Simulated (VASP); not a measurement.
**Os3Au13: core-level shifts**

Wanted: the chemical shifts that photoemission would resolve in Os3Au13.

Main program and level: VASP 6.6.1; PBEsol; plane waves and PAW (Au, Os), in the first sound run; inputs show where later runs differ.

## Step 1: The starting structure

The structure is monoclinic, space group C2/m (No. 12). The conventional cell has a = 10.053 Å, b = 11.609 Å, c = 5.027 Å, α = 90.00°, β = 109.47°, γ = 90.00°. Nearest to Au lie 10 Au at 2.90 Å and 2 Os at 2.90 Å. Au has 9 Au at 2.90 Å and 3 Os at 2.90 Å nearest. Nearest to Au lie 2 Os at 2.90 Å and 10 Au at 2.90 Å. Au has 8 Au at 2.90 Å and 4 Os at 2.90 Å nearest. Nearest to Au lie 9 Au at 2.90 Å and 3 Os at 2.90 Å. Nearest to Au lie 9 Au at 2.90 Å and 3 Os at 2.90 Å. It derives from Au. Random alloy: site Au, solute Os, share 0.1875, order random, lattice volume linear between typed atomic volumes. Farther neighbours are not listed.

## Step 2: Relaxation

The atoms are relaxed first inside the given cell, which is kept (ISIF = 0), since core levels depend on the positions.

INCAR

```
SYSTEM = Os3Au13
PREC = Normal
ENCUT = 330
EDIFF = 1E-05
NELM = 100
ISMEAR = 0
SIGMA = 0.1
LREAL = Auto
ALGO = Fast
GGA = PS
NBANDS = 103
LASPH = .TRUE.
LWAVE = .FALSE.
LCHARG = .FALSE.
KPAR = 8
IBRION = 2
NSW = 50
ISIF = 0
EDIFFG = -0.05
```

POSCAR

```
Os3Au13
1.0
   -8.2086353983      0.0000000000      0.0000000000
    6.1564765488     -6.1564765488      4.1043176992
    8.2086353983      8.2086353983      0.0000000000
Au Os
13 3
Direct
    0.0000000000      0.5000000000      0.1250000000
    0.0000000000      0.5000000000      0.3750000000
    0.0000000000      0.5000000000      0.6250000000
    0.0000000000      0.5000000000      0.8750000000
    0.0000000000      0.0000000000      0.0000000000
    0.0000000000      0.0000000000      0.2500000000
    0.0000000000      0.0000000000      0.5000000000
    0.0000000000      0.0000000000      0.7500000000
    0.5000000000      0.5000000000      0.1250000000
    0.5000000000      0.5000000000      0.3750000000
    0.5000000000      0.5000000000      0.8750000000
    0.5000000000      0.0000000000      0.0000000000
    0.5000000000      0.0000000000      0.2500000000
    0.5000000000      0.5000000000      0.6250000000
    0.5000000000      0.0000000000      0.5000000000
    0.5000000000      0.0000000000      0.7500000000
```

KPOINTS

```
Automatic mesh
0
Gamma
7 5 7
0 0 0
```

Potentials, in the order of the species: Au and Os (PBE family, release 64).

Run with:

```bash
$ mpirun -np 8 vasp_std
```

Log:

```text
[banner, memory and clock lines left out]
running    8 mpi-ranks, on    1 nodes
 distrk:  each k-point on    1 cores,    8 groups
 distr:  one band on    1 cores,    1 groups

 POSCAR found type information on POSCAR AuOs
 POSCAR found :  2 types and      16 ions
|                                                                             |
|           W    W    AA    RRRRR   N    N  II  N    N   GGGG   !!!           |
|           W    W   A  A   R    R  NN   N  II  NN   N  G    G  !!!           |
|           W    W  A    A  R    R  N N  N  II  N N  N  G       !!!           |
|           W WW W  AAAAAA  RRRRR   N  N N  II  N  N N  G  GGG   !            |
|           WW  WW  A    A  R   R   N   NN  II  N   NN  G    G                |
|           W    W  A    A  R    R  N    N  II  N    N   GGGG   !!!           |
|                                                                             |
|     For optimal performance we recommend to set                             |
|       NCORE = 2 up to number-of-cores-per-socket                            |
|     NCORE specifies how many cores store one orbital (NPAR=cpu/NCORE).      |
|     This setting can greatly improve the performance of VASP for DFT.       |
|     The default, NCORE=1 might be grossly inefficient on modern             |
|     multi-core architectures or massively parallel machines. Do your        |
|     Unfortunately you need to use the default for GW and RPA                |
|     calculations (for HF NCORE is supported but not extensively tested      |
|     yet).                                                                   |
|                                                                             |

|                                                                             |
|               ----> ADVICE to this user running VASP <----                  |
|                                                                             |
|     You enforced a specific xc type in the INCAR file but a different       |
|     [... a line on the potential file left out ...]
|     I HOPE YOU KNOW WHAT YOU ARE DOING!                                     |
|                                                                             |

 LDA part: xc-table for (Slater+PW92), standard interpolation
 POSCAR, INCAR and KPOINTS ok, starting setup
 FFT: planning ... GRIDC
 FFT: planning ... GRID_SOFT
 FFT: planning ... GRID
 WAVECAR not read
 entering main loop
       N       E                     dE             d eps       ncg     rms          rms(c)
DAV:   1     0.859830581074E+03    0.85983E+03   -0.63651E+04 14880   0.108E+03
DAV:   2    -0.436155772162E+02   -0.90345E+03   -0.85425E+03 15854   0.312E+02
DAV:   3    -0.867676563581E+02   -0.43152E+02   -0.40669E+02 16906   0.697E+01
DAV:   4    -0.878752035620E+02   -0.11075E+01   -0.10973E+01 16269   0.116E+01
DAV:   5    -0.879077610838E+02   -0.32558E-01   -0.32536E-01 16774   0.186E+00    0.380E+01
RMM:   6    -0.816292446477E+02    0.62785E+01   -0.19142E+01 14832   0.142E+01    0.252E+01
RMM:   7    -0.833456241007E+02   -0.17164E+01   -0.77278E+00 14952   0.726E+00    0.168E+01
RMM:   8    -0.837897740708E+02   -0.44415E+00   -0.50655E+00 15228   0.620E+00    0.153E+01
RMM:   9    -0.804857319725E+02    0.33040E+01   -0.16958E+00 15050   0.385E+00    0.526E+00
RMM:  10    -0.804324359147E+02    0.53296E-01   -0.32030E-01 14853   0.168E+00    0.146E+00
RMM:  11    -0.804178201429E+02    0.14616E-01   -0.44960E-02 14926   0.708E-01    0.704E-01
RMM:  12    -0.804178679624E+02   -0.47820E-04   -0.12187E-02 15273   0.267E-01    0.328E-01
RMM:  13    -0.804178819319E+02   -0.13969E-04   -0.19636E-03 15495   0.121E-01    0.149E-01
RMM:  14    -0.804178714149E+02    0.10517E-04   -0.64281E-04 15458   0.561E-02    0.702E-02
RMM:  15    -0.804178303950E+02    0.41020E-04   -0.96167E-05 12841   0.288E-02    0.278E-02
RMM:  16    -0.804178278562E+02    0.25388E-05   -0.28936E-05 10111   0.136E-02
   1 F= -.80417828E+02 E0= -.80380932E+02  d E =-.804178E+02
 curvature:   0.00 expect dE= 0.000E+00 dE for cont linesearch  0.000E+00
 trial: gam= 0.00000 g(F)=  0.331E+00 g(S)=  0.000E+00 ort = 0.000E+00 (trialstep = 0.100E+01)
 search vector abs. value=  0.331E+00
 bond charge predicted
       N       E                     dE             d eps       ncg     rms          rms(c)
DAV:   1    -0.806766792775E+02   -0.25885E+00   -0.81567E+01 14832   0.215E+01    0.131E+00
RMM:   2    -0.808539754670E+02   -0.17730E+00   -0.57194E-01 14832   0.267E+00    0.393E+00
RMM:   3    -0.807209813604E+02    0.13299E+00   -0.93405E-02 14839   0.115E+00    0.885E-01
RMM:   4    -0.807160150019E+02    0.49664E-02   -0.24074E-02 15162   0.533E-01    0.582E-01
RMM:   5    -0.807142288208E+02    0.17862E-02   -0.77046E-03 14946   0.280E-01    0.263E-01
RMM:   6    -0.807140181996E+02    0.21062E-03   -0.26959E-03 14894   0.173E-01    0.798E-02
RMM:   7    -0.807140250056E+02   -0.68061E-05   -0.60605E-04 15539   0.821E-02    0.299E-02
RMM:   8    -0.807140037385E+02    0.21267E-04   -0.18037E-04 14866   0.354E-02    0.134E-02
RMM:   9    -0.807140071553E+02   -0.34168E-05   -0.39389E-05 10357   0.172E-02
   2 F= -.80714007E+02 E0= -.80676233E+02  d E =-.296179E+00
[... from here on, the cycles between the ionic steps are left out ...]
   3 F= -.80925065E+02 E0= -.80890336E+02  d E =-.507237E+00
   4 F= -.80951937E+02 E0= -.80916027E+02  d E =-.534109E+00
   5 F= -.80963188E+02 E0= -.80927707E+02  d E =-.545360E+00
   6 F= -.81023084E+02 E0= -.80988118E+02  d E =-.598956E-01
   7 F= -.81023905E+02 E0= -.80988975E+02  d E =-.607170E-01
   8 F= -.81045316E+02 E0= -.81010013E+02  d E =-.214102E-01
   9 F= -.81045318E+02 E0= -.81010013E+02  d E =-.214122E-01
  10 F= -.81049222E+02 E0= -.81013859E+02  d E =-.390466E-02
  11 F= -.81052857E+02 E0= -.81017386E+02  d E =-.753938E-02
  12 F= -.81052880E+02 E0= -.81017410E+02  d E =-.756245E-02
  13 F= -.81052868E+02 E0= -.81017404E+02  d E =-.755056E-02
 curvature:  -0.25 expect dE=-0.173E-03 dE for cont linesearch -0.676E-05
 ZBRENT: accuracy reached
 trial: gam= 0.17412 g(F)=  0.705E-03 g(S)=  0.000E+00 ort = 0.328E-03 (trialstep = 0.195E+01)
 search vector abs. value=  0.938E-03
 bond charge predicted
       N       E                     dE             d eps       ncg     rms          rms(c)
DAV:   1    -0.810529403624E+02   -0.79087E-04   -0.10512E+00 14832   0.266E+00    0.101E-01
RMM:   2    -0.810542682682E+02   -0.13279E-02   -0.83286E-03 14832   0.380E-01    0.241E-01
RMM:   3    -0.810538118056E+02    0.45646E-03   -0.14306E-03 14832   0.150E-01    0.759E-02
RMM:   4    -0.810537951611E+02    0.16644E-04   -0.30951E-04 15444   0.709E-02    0.716E-02
RMM:   5    -0.810537776618E+02    0.17499E-04   -0.69163E-05 14350   0.329E-02    0.542E-02
RMM:   6    -0.810537393139E+02    0.38348E-04   -0.19203E-04 14940   0.415E-02    0.174E-02
RMM:   7    -0.810537425404E+02   -0.32265E-05   -0.26124E-05  8726   0.201E-02
  14 F= -.81053743E+02 E0= -.81018183E+02  d E =-.874374E-03
 trial-energy change:   -0.000874  1 .order   -0.000939   -0.001484   -0.000394
 step:   2.6514(harm=  2.6514)  dis= 0.00533  next Energy=   -81.053878 (dE=-0.101E-02)
 reached required accuracy - stopping structural energy minimisation
```

Run time: 37 min. Hardware: 8 MPI ranks of AMD EPYC 7R43, shared host; peak memory 6.3 GiB.

Lines that name or quote the potential files are left out of all logs, and their timing lines are given in words.

OUTCAR, selected parts (step 2):

```text
ion  position               nearest neighbor table
   1  0.000  0.500  0.125-   7 2.90   8 2.90   8 2.90   7 2.90  10 2.90  11 2.90   2 2.90   4 2.90
                            15 2.90  12 2.90  16 2.90  13 2.90
   2  0.000  0.500  0.375-   8 2.90   5 2.90   5 2.90   8 2.90  14 2.90   9 2.90   1 2.90   3 2.90
                            16 2.90  12 2.90  13 2.90  15 2.90
   3  0.000  0.500  0.625-   5 2.90   6 2.90   6 2.90   5 2.90  11 2.90  10 2.90   2 2.90   4 2.90
                            16 2.90  13 2.90  15 2.90  12 2.90
   4  0.000  0.500  0.875-   6 2.90   7 2.90   7 2.90   6 2.90   9 2.90  14 2.90   1 2.90   3 2.90
                            13 2.90  15 2.90  16 2.90  12 2.90
   5  0.000  0.000  0.000-   2 2.90   3 2.90   3 2.90   2 2.90  13 2.90  16 2.90   6 2.90   8 2.90
                             9 2.90  11 2.90  14 2.90  10 2.90
   6  0.000  0.000  0.250-   3 2.90   4 2.90   4 2.90   3 2.90  15 2.90  12 2.90   5 2.90   7 2.90
                            10 2.90   9 2.90  11 2.90  14 2.90
   7  0.000  0.000  0.500-   4 2.90   1 2.90   1 2.90   4 2.90  16 2.90  13 2.90   6 2.90   8 2.90
                            11 2.90   9 2.90  10 2.90  14 2.90
   8  0.000  0.000  0.750-   1 2.90   2 2.90   2 2.90   1 2.90  12 2.90  15 2.90   5 2.90   7 2.90
                             9 2.90  10 2.90  14 2.90  11 2.90
   9  0.500  0.500  0.125-  15 2.90  16 2.90  16 2.90  15 2.90  11 2.90   4 2.90   2 2.90  10 2.90
                             5 2.90   8 2.90   7 2.90   6 2.90
  10  0.500  0.500  0.375-  16 2.90  12 2.90  12 2.90  16 2.90  14 2.90   1 2.90   3 2.90   9 2.90
                             5 2.90   6 2.90   8 2.90   7 2.90
  11  0.500  0.500  0.875-  13 2.90  15 2.90  15 2.90  13 2.90  14 2.90   3 2.90   1 2.90   9 2.90
                             7 2.90   8 2.90   6 2.90   5 2.90
  12  0.500  0.000  0.000-  10 2.90  14 2.90  14 2.90  10 2.90  16 2.90   8 2.90   6 2.90  13 2.90
                             3 2.90   4 2.90   1 2.90   2 2.90
  13  0.500  0.000  0.250-  14 2.90  11 2.90  11 2.90  14 2.90  15 2.90   5 2.90   7 2.90  12 2.90
                             1 2.90   4 2.90   2 2.90   3 2.90
  14  0.500  0.500  0.625-  12 2.90  13 2.90  13 2.90  12 2.90  11 2.90   2 2.90   4 2.90  10 2.90
                             6 2.90   7 2.90   8 2.90   5 2.90
  15  0.500  0.000  0.500-  11 2.90   9 2.90   9 2.90  11 2.90  16 2.90   6 2.90   8 2.90  13 2.90
                             1 2.90   2 2.90   3 2.90   4 2.90
  16  0.500  0.000  0.750-   9 2.90  10 2.90  10 2.90   9 2.90  15 2.90   7 2.90   5 2.90  12 2.90
                             2 2.90   3 2.90   1 2.90   4 2.90

  LATTYP: Found a base centered monoclinic cell.
 ALAT       =    10.0534841054
 B/A-ratio  =     1.1547005384
 C/A-ratio  =     0.5000000000
 COS(beta)  =    -0.3333333333

 Subroutine GETGRP returns: Found  4 space group operations
 (whereof  1 operations were pure point group operations)

The static configuration has the point symmetry C_1 .
 The point group associated with its full space group is C_2h.

 Found     72 irreducible k-points:

   k-points           NKPTS =     72   k-points in BZ     NKDIM =     72   number of bands    NBANDS=    103

   dimension x,y,z NGX =    36 NGY =   48 NGZ =   54
   dimension x,y,z NGXF=    72 NGYF=   96 NGZF=  108

   ENCUT  =  330.0 eV  24.25 Ry    4.92 a.u.  12.16 14.26 17.19*2*pi/ulx,y,z

   NELECT =     167.0000    total number of electrons

 k-points in reciprocal lattice and weights: Automatic mesh
   0.00000000  0.00000000  0.00000000       0.004
   0.14285714  0.00000000  0.00000000       0.008
   0.28571429 -0.00000000  0.00000000       0.008
   0.42857143  0.00000000  0.00000000       0.008
   0.00000000  0.20000000  0.00000000       0.008
   0.14285714  0.20000000  0.00000000       0.008
   0.28571429  0.20000000  0.00000000       0.008
   0.42857143  0.20000000  0.00000000       0.008
  -0.42857143  0.20000000  0.00000000       0.008
[...]
-0.28571429  0.40000000  0.42857143       0.016
  -0.14285714  0.40000000  0.42857143       0.016

 average (electrostatic) potential at core
       1 -64.6935       2 -64.9708       3 -64.6935       4 -64.9708       5 -64.7531
       6 -64.7531       7 -64.7531       8 -64.7531       9 -65.0819      10 -64.9098
      11 -64.9098      12 -64.9230      13 -64.9230      14 -43.0765      15 -43.4642
      16 -43.4642

 E-fermi :   8.5202

 k-point     1 :       0.0000    0.0000    0.0000
  band No.  band energies     occupation
    ...
     81       8.0299      2.00000
     82       8.1498      2.00000
     83       8.2911      1.99880
     84       8.3064      1.99750
     85       8.5122      1.09050
     86       8.8050      0.00006
     87       9.1246      0.00000
     88       9.4058      0.00000
     89       9.7310      0.00000
     90       9.9626      0.00000
    ...

 k-point     2 :       0.1429    0.0000    0.0000
  band No.  band energies     occupation
    ...
     81       7.9652      2.00000
     82       8.2887      1.99894
     83       8.4104      1.87964
     84       8.4178      1.85239
     85       8.4615      1.59322
     86       8.8354      0.00001
     87       9.0162      0.00000
     88       9.1127      0.00000
     89       9.3705      0.00000
     90       9.5714      0.00000
    ...

 k-point     3 :       0.2857   -0.0000    0.0000
  band No.  band energies     occupation
    ...
     80       7.9855      2.00000
     81       8.1323      2.00000
     82       8.3851      1.94393
     83       8.4054      1.89558
     84       8.5544      0.62827
     85       8.5703      0.47864
     86       8.9049      0.00000
     87       9.0404      0.00000
     88       9.4708      0.00000
     89       9.5177      0.00000
    ...

  energy-cutoff  :      330.00
  volume of cell :      276.56
      direct lattice vectors                 reciprocal lattice vectors
    -8.208635398  0.000000000  0.000000000    -0.121822928  0.121822928  0.365468784
     6.156476549 -6.156476549  4.104317699     0.000000000  0.000000000  0.243645856
     8.208635398  8.208635398  0.000000000     0.000000000  0.121822928  0.182734392

 POSITION                                       TOTAL-FORCE (eV/Angst)
 -----------------------------------------------------------------------------------
      4.10432     -2.05216      2.05216        -0.000000      0.000000      0.000000
     -2.08410      0.03194      2.03012         0.026241     -0.026241     -0.003755
      8.20864      2.05216      2.05216        -0.000000      0.000000      0.000000
     10.29273      4.07238      2.07420        -0.026241      0.026241      0.003755
      6.15725      2.03970      4.04710         0.001321     -0.000269     -0.019761
      2.05139      2.06461      0.05722        -0.001321      0.000269      0.019761
      4.09186      4.10509      0.05722        -0.000269      0.001321      0.019761
      4.11677     -0.00077      4.04710         0.000269     -0.001321     -0.019761
      0.00000     -2.05216      2.05216         0.000000      0.000000      0.000000
      2.02958     -0.02258      2.05216        -0.005113     -0.005113      0.000000
      6.17905      4.12689      2.05216         0.005113      0.005113      0.000000
      4.09042      8.19474      0.00000         0.007224      0.007224      0.000000
     -2.03826      2.06605      0.00000        -0.007224     -0.007224      0.000000
      4.10432      2.05216      2.05216        -0.000000      0.000000      0.000000
      0.17517      4.27949      0.00000         0.019827      0.019827      0.000000
      1.87699      5.98131      0.00000        -0.019827     -0.019827      0.000000
 -----------------------------------------------------------------------------------
    total drift:                                0.000000      0.000000      0.000000

  FREE ENERGIE OF THE ION-ELECTRON SYSTEM (eV)
  ---------------------------------------------------
  free  energy   TOTEN  =       -81.0537425404 eV

  energy  without entropy=      -80.9826227486  energy(sigma->0) =      -81.01818264

 reached required accuracy - stopping structural energy minimisation

[... 3 further parts left out ...]
```

CONTCAR:

```
Os3Au13
   1.00000000000000
    -8.2086353983000002    0.0000000000000000    0.0000000000000000
     6.1564765487999997   -6.1564765487999997    4.1043176992000001
     8.2086353983000002    8.2086353983000002    0.0000000000000000
  Au              Os
    13     3
Direct
     0.0000000000000000    0.5000000000000000    0.1250000000000000
     0.9997269813871767    0.4946303172434268    0.3748634906935884
     0.0000000000000000    0.5000000000000000    0.6250000000000000
     0.0002730186128230    0.5053696827565733    0.8751365093064116
     0.9774780088883657    0.9860593954470006    0.9880272817684245
     0.0225219911116343    0.0139406045529992    0.2619727182315755
     0.0225219911116343    0.0139406045529992    0.5105492728800586
     0.9774780088883657    0.9860593954470006    0.7394507271199414
     0.5000000000000000    0.5000000000000000    0.1250000000000000
     0.5000000000000000    0.5000000000000000    0.3722498175925551
     0.5000000000000000    0.5000000000000000    0.8777501824074448
     0.5000000000000000    0.0000000000000000    0.9983073238462880
     0.5000000000000000    0.0000000000000000    0.2516926761537122
     0.5000000000000000    0.5000000000000000    0.6250000000000000
     0.5000000000000000    0.0000000000000000    0.5213397516572071
     0.5000000000000000    0.0000000000000000    0.7286602483427929
```

This run has no spin polarisation. Its electron count is odd, so without a moment it is a metal by construction. The PAW data sets were made with PBE, which is usual practice but a small mismatch for other functionals. The run keeps the 4 symmetry operations of its start, so it cannot find a distortion of lower symmetry.

Step by step:

```
step  energy less that of the first step (eV)  largest force (eV/Å)
   1                                   0.0000                1.6650
   2                                  -0.2962                1.4557
   3                                  -0.5072                1.0238
   4                                  -0.5341                0.6872
   5                                  -0.5454                0.6693
   6                                  -0.6053                0.4265
   7                                  -0.6061                0.3992
   8                                  -0.6275                0.1106
   9                                  -0.6275                0.1117
  10                                  -0.6314                0.0738
  11                                  -0.6350                0.0568
  12                                  -0.6351                0.0615
  13                                  -0.6350                0.0574
  14                                  -0.6359                0.0373
```

The atoms that moved most (Å):

```
atom      dx      dy      dz  length
Os15   0.175   0.175   0.000   0.248
Os16  -0.175  -0.175   0.000   0.248
 Au5   0.001  -0.012  -0.057   0.059
 Au6  -0.001   0.012   0.057   0.059
 Au7  -0.012   0.001   0.057   0.059
 Au8   0.012  -0.001  -0.057   0.059
 Au4   0.032  -0.032   0.022   0.050
 Au2  -0.032   0.032  -0.022   0.050
```

The relaxed structure:

```
Au Os
1.0
    -8.20864    0.00000    0.00000
     6.15648   -6.15648    4.10432
     8.20864    8.20864    0.00000
Au Os
13 3
Direct
  0.00000 0.50000 0.12500
  0.99973 0.49463 0.37486
  0.00000 0.50000 0.62500
  0.00027 0.50537 0.87514
  0.97748 0.98606 0.98803
  0.02252 0.01394 0.26197
  0.02252 0.01394 0.51055
  0.97748 0.98606 0.73945
  0.50000 0.50000 0.12500
  0.50000 0.50000 0.37225
  0.50000 0.50000 0.87775
  0.50000 0.00000 0.99831
  0.50000 0.00000 0.25169
  0.50000 0.50000 0.62500
  0.50000 0.00000 0.52134
  0.50000 0.00000 0.72866
```

Numbers from this step:

| Quantity | Value |
| --- | --- |
| free energy (TOTEN) | -81.0537 eV |
| energy at zero smearing | -81.0182 eV |
| Fermi energy | 8.520 eV |

At PBEsol, with these data sets, the largest force is down to 0.037 eV/Å.

[end of part 1 of 3]

[Lines on the potential files, build, host, timing and source positions are cut from VASP's logs without a mark.]

[Logs are printed without paths, hosts, clocks, repeated set-up lines and the standing remarks that a program may print on its own settings, such as how far it seeks lower states.]

[Hosts, paths, dates, database ids (printed as entryN), source tags and the programs' standing remarks are cut or masked in the printed files.]
